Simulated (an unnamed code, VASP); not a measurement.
# GaP: VASP beside the unnamed code, part 2 of 2

One calculation is typed for both programs; each brings its own data sets. How far apart do they land? The cell is generated by rule, not measured, and may not be a known phase. Of the first pair: The structure shown is the start of the unnamed-code relaxation below; VASP solves that cell, so the two are compared at the walk's first step.

VASP 6.6.1 and the unnamed code.

So far: Starting point; the unnamed code: relaxation, PBE; VASP: single point, PBE, start cell, pair 1.

## Step 3: VASP: single point, PBE, start cell, pair 1 (continued)

Level of this step: PBE; plane waves and PAW (Ga_d, P); invented cell (VASP).

Numbers of over 12 decimals in the logs are rounded to 6 here.

Parts of OUTCAR (step 3):

```text
ion  position               nearest neighbor table
   1  0.000  0.000  0.000-   4 2.31   6 2.47   6 2.47   6 2.47
   2  0.333  0.667  0.333-   5 2.31   4 2.47   4 2.47   4 2.47
   3  0.667  0.333  0.667-   6 2.31   5 2.47   5 2.47   5 2.47
   4  0.000  0.000  0.250-   1 2.31   2 2.47   2 2.47   2 2.47
   5  0.333  0.667  0.583-   2 2.31   3 2.47   3 2.47   3 2.47
   6  0.667  0.333  0.917-   3 2.31   1 2.47   1 2.47   1 2.47

  LATTYP: Found a hexagonal cell.
 ALAT       =     4.0660000000
 C/A-ratio  =     2.2755489424

 Subroutine GETGRP returns: Found  6 space group operations
 (whereof  6 operations were pure point group operations)

The static configuration has the point symmetry C_3v.

 Found     24 irreducible k-points:

   k-points           NKPTS =     24   k-points in BZ     NKDIM =     24   number of bands    NBANDS=     33

   dimension x,y,z NGX =    28 NGY =   28 NGZ =   60
   dimension x,y,z NGXF=    56 NGYF=   56 NGZF=  120

   ENCUT  =  400.0 eV  29.40 Ry    5.42 a.u.   6.63  6.63 15.09*2*pi/ulx,y,z

   NELECT =      54.0000    total number of electrons

 k-points in reciprocal lattice and weights: Automatic mesh
   0.00000000  0.00000000  0.00000000       0.007
   0.16666667  0.00000000  0.00000000       0.042
   0.33333333  0.00000000  0.00000000       0.042
   0.50000000  0.00000000  0.00000000       0.021
   0.16666667  0.16666667  0.00000000       0.042
   0.33333333  0.16666667  0.00000000       0.083
   0.33333333  0.33333333  0.00000000       0.014
   0.00000000  0.00000000  0.25000000       0.014
   0.16666667  0.00000000  0.25000000       0.042
[...]
0.33333333  0.16666667  0.50000000       0.083
   0.33333333  0.33333333  0.50000000       0.014

 average (electrostatic) potential at core
       1 -66.1659       2 -66.1660       3 -66.1660       4 -84.1932       5 -84.1932
       6 -84.1932

 E-fermi :   4.2677

 k-point     1 :       0.0000    0.0000    0.0000
  band No.  band energies     occupation
    ...
     23       2.7474      2.00000
     24       2.7474      2.00000
     25       3.7679      2.00000
     26       3.7679      2.00000
     27       3.8403      2.00000
     28       4.8277      0.00000
     29       4.9666      0.00000
     30       4.9666      0.00000
     31       7.3933      0.00000
     32       7.3933      0.00000
    ...

 k-point     2 :       0.1667    0.0000    0.0000
  band No.  band energies     occupation
    ...
     23       1.9191      2.00000
     24       2.0902      2.00000
     25       2.8118      2.00000
     26       3.3184      2.00000
     27       3.4064      2.00000
     28       6.0531      0.00000
     29       6.1249      0.00000
     30       6.1723      0.00000
     31       7.9277      0.00000
     32       8.0426      0.00000
    ...

 k-point     3 :       0.3333    0.0000    0.0000
  band No.  band energies     occupation
    ...
     23       1.4448      2.00000
     24       1.5011      2.00000
     25       2.4359      2.00000
     26       2.4865      2.00000
     27       2.6673      2.00000
     28       5.6428      0.00000
     29       6.3931      0.00000
     30       6.5198      0.00000
     31       6.8857      0.00000
     32       8.7950      0.00000
    ...

  Total       -5.8024810     -5.8024800      3.2742099      0.0000000      0.0000000      0.0000000
  in kB      -70.1787143    -70.1787027     39.6002745      0.0000000      0.0000000      0.0000000
  external PRESSURE =     -33.5857142 kB  Pullay stress =       0.0000000 kB

  energy-cutoff  :      400.00
  volume of cell :      132.47
      direct lattice vectors                 reciprocal lattice vectors
     4.066000000  0.000000000  0.000000000     0.245941958  0.141994667  0.000000000
    -2.033000000  3.521259000  0.000000000     0.000000000  0.283989334  0.000000000
     0.000000000  0.000000000  9.252382000     0.000000000  0.000000000  0.108080276

 POSITION                                       TOTAL-FORCE (eV/Angst)
 -----------------------------------------------------------------------------------
      0.00000      0.00000      0.00000        -0.000000     -0.000000     -0.574545
     -0.00000      2.34751      3.08413        -0.000000      0.000000     -0.574545
      2.03300      1.17375      6.16825        -0.000000      0.000000     -0.574545
      0.00000      0.00000      2.31310         0.000000     -0.000000      0.574545
     -0.00000      2.34751      5.39722         0.000000     -0.000000      0.574545
      2.03300      1.17375      8.48135         0.000000     -0.000000      0.574545
 -----------------------------------------------------------------------------------
    total drift:                                0.000002      0.000014     -0.001537

  FREE ENERGIE OF THE ION-ELECTRON SYSTEM (eV)
  ---------------------------------------------------
  free  energy   TOTEN  =       -27.0533958580 eV

  energy  without entropy=      -27.0533958580  energy(sigma->0) =      -27.05339586

 total charge
# of ion       s       p       d       tot
------------------------------------------
    1        0.861   0.762   9.997  11.620
    2        0.861   0.762   9.997  11.620
    3        0.861   0.762   9.997  11.620
    4        1.028   1.474   0.000   2.502
    5        1.028   1.474   0.000   2.502
    6        1.028   1.474   0.000   2.502
--------------------------------------------------
tot          5.669   6.707  29.991  42.366

[... 3 further parts left out ...]
```

The run ends at a pressure of -3.36 GPa, with forces up to 0.57 eV/Å.

## Step 4: Comparison

Known differences besides the potentials themselves: fixed occupations in the unnamed code, narrow Gaussian smearing in VASP; the cutoff is 420 eV in the unnamed code and 400 eV in VASP. Total energies have different zeros and are not compared.

Forces (eV/Å; atoms numbered as in POSCAR):

```csv
atom,"unnamed code x, y, z","VASP x, y, z"
Ga1,"0.000, 0.000, -0.583","0.000, 0.000, -0.575"
Ga2,"0.000, 0.000, -0.583","0.000, 0.000, -0.575"
Ga3,"0.000, 0.000, -0.583","0.000, 0.000, -0.575"
P4,"0.000, 0.000, 0.583","0.000, 0.000, 0.575"
P5,"0.000, 0.000, 0.583","0.000, 0.000, 0.575"
P6,"0.000, 0.000, 0.583","0.000, 0.000, 0.575"
```

The forces differ by 4.8 meV/Å r.m.s., which is 1.5 % of the r.m.s. force of 0.332 eV/Å (both taken over all components).

## Step 5: unnamed code: relaxation, PBE

This run makes the geometry at which the two programs are then compared. The cell compared in this pair holds 134.20 Å³, against 132.47 Å³ for the pair before.

The structure compared here is the end of the unnamed-code relaxation.

This is the run of step 2 again, met here at its other cell.

## Step 6: VASP: single point, PBE, cell relaxed in part, pair 2

The same cell, functional and mesh now go to VASP, with its own data sets.

INCAR reads:

```
SYSTEM = GaP
PREC = Accurate
ENCUT = 500
EDIFF = 1E-06
NELM = 120
ISMEAR = 0
SIGMA = 0.01
LREAL = .FALSE.
ALGO = Normal
GGA = PE
NBANDS = 33
LORBIT = 11
LWAVE = .FALSE.
LCHARG = .FALSE.
ISIF = 2
LASPH = .TRUE.
GGA_COMPAT = .FALSE.
EFERMI = MIDGAP
KPAR = 2
```

POSCAR reads:

```
GaP
1.0
    4.0660000000      0.0000000000      0.0000000000
   -2.0330000000      3.5212592918      0.0000000000
    0.0000000000      0.0000000000      9.3729716725
Ga P
3 3
Direct
    1.0000000000      1.0000000000      0.9976637806
    0.3333333333      0.6666666667      0.3309971140
    0.6666666667      0.3333333333      0.6643304473
    1.0000000000      1.0000000000      0.2523362194
    0.3333333333      0.6666666667      0.5856695527
    0.6666666667      0.3333333333      0.9190028860
```

KPOINTS reads:

```
Automatic mesh
0
Gamma
6 6 4
0 0 0
```

Potentials, in the order of the species: Ga_d and P (PBE family, release 64).

Run with:

```bash
$ mpirun -np 2 vasp_std
```

The program printed:

```text
[... set-up lines as in an earlier step ...]
 entering main loop
       N       E                     dE             d eps       ncg     rms          rms(c)
DAV:   1     0.409280533060E+03    0.40928E+03   -0.25278E+04  1617   0.227E+03
DAV:   2     0.309825473068E+02   -0.37830E+03   -0.37054E+03  1688   0.526E+02
DAV:   3    -0.251762245884E+02   -0.56159E+02   -0.54852E+02  1898   0.154E+02
DAV:   4    -0.277842415797E+02   -0.26080E+01   -0.25987E+01  1924   0.339E+01
[...]
DAV:  12    -0.271131448136E+02    0.19641E-05   -0.13670E-05  2228   0.229E-02    0.169E-02
DAV:  13    -0.271131474870E+02   -0.26734E-05   -0.30932E-05  2063   0.490E-02    0.688E-03
DAV:  14    -0.271131466199E+02    0.86713E-06   -0.65599E-06  1862   0.280E-02
   1 F= -.27113147E+02 E0= -.27113147E+02  d E =0.000000E+00
```

Parts of OUTCAR (step 6):

```text
  Total       -5.5332838     -5.5332838      0.0043952     -0.0000000      0.0000000      0.0000000
  in kB      -66.0618667    -66.0618667      0.0524742     -0.0000000      0.0000000      0.0000000
  external PRESSURE =     -44.0237531 kB  Pullay stress =       0.0000000 kB

 POSITION                                       TOTAL-FORCE (eV/Angst)
 -----------------------------------------------------------------------------------
      0.00000      0.00000      9.35107        -0.000000      0.000000      0.003505
     -0.00000      2.34751      3.10243         0.000000      0.000000      0.003505
      2.03300      1.17375      6.22675         0.000000     -0.000000      0.003505
      0.00000      0.00000      2.36514        -0.000000      0.000000     -0.003505
     -0.00000      2.34751      5.48946         0.000000     -0.000000     -0.003505
      2.03300      1.17375      8.61379         0.000000     -0.000000     -0.003505
 -----------------------------------------------------------------------------------
    total drift:                                0.000000      0.000001     -0.000120

  FREE ENERGIE OF THE ION-ELECTRON SYSTEM (eV)
  ---------------------------------------------------
  free  energy   TOTEN  =       -27.1131466199 eV

  energy  without entropy=      -27.1131466199  energy(sigma->0) =      -27.11314662

[... 1 part as in an earlier step ...]

[... 2 further parts left out ...]
[key lines of the parts left out:]
E-fermi :   4.1978
```

The run ends at a pressure of -4.40 GPa, with forces up to 0.0035 eV/Å.

## Step 7: Comparison

What differs besides the data sets and the points named for the pairs above, as far as they apply: the cutoff is 420 eV in the unnamed code and 500 eV in VASP; the unnamed code's pressure holds a Pulay correction, VASP's none. Total energies have different zeros and are not compared.

Compared:

```csv
quantity,unnamed code,VASP,difference
pressure (GPa),-4.42,-4.40,-0.02
gap on the k mesh (eV),0.677,0.671,+0.006
```

The largest component of a force difference here is 3 meV/Å. A gap on the mesh is an upper bound, since the band edges may lie between its points.

## Step 8: Summary of results

```
r.m.s. force difference (single point, PBE, start cell, pair 1)                   : 1.5 % of the r.m.s. force
difference in gap on the k mesh (single point, PBE, cell relaxed in part, pair 2) : 0.0060 eV
```

The r.m.s. force difference is 1.5 % of the r.m.s. force (single point, PBE, start cell, pair 1), within the 3 % picked in this series as the mark of a large difference. Such differences can come from data sets, numerical settings and the points named under the comparisons, not from the functional's error against experiment.

[Lines on the potential files, build, host, timing and source positions are cut from VASP's logs without a mark.]

[Logs are printed without paths, hosts, clocks, repeated set-up lines and the standing remarks that a program may print on its own settings, such as how far it seeks lower states.]

[Hosts, paths, dates, database ids (printed as entryN), source tags and the programs' standing remarks are cut or masked in the printed files.]

[VASP runs that did not converge can be left out without a line of their own.]
